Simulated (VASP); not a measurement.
Data:

```
CsCl
1.0
    4.01428     0.00000     0.00000
    0.00000     4.23060     0.00000
    0.00000     0.00000     4.06456
Cs Cl
1 1
Direct
  0.00000   0.00000   0.00000
  0.51295   0.50000   0.50000
```

Calculation: PBE GGA, VASP's PBE PAW potentials (set 64) (plane waves; VASP). Numerical set-up: 400 eV cut-off, 6×6×6 Γ-centred mesh, Gaussian smearing of 0.050 eV, potentials Cs_sv Cl.

Unless said otherwise, spin-orbit coupling is left out, though it shifts the bands of the heavy elements here.

Q: Predict the energy per atom (σ→0), pressure, band gap (on the k-mesh) with the smallest direct gap where there is one.

A: 
The band gap (on the k-mesh) comes out as 5.15 eV, the smallest direct gap (on the k-mesh) is 5.15 eV and the energy per atom (σ→0) is -3.254 eV/atom. The pressure is 1.34 GPa.

Total energies compare only between runs with the same potentials, cut-off and functional.

The compound is CsCl in the CsCl type structure. The cell was not relaxed at this level, atoms are displaced from their ideal sites.
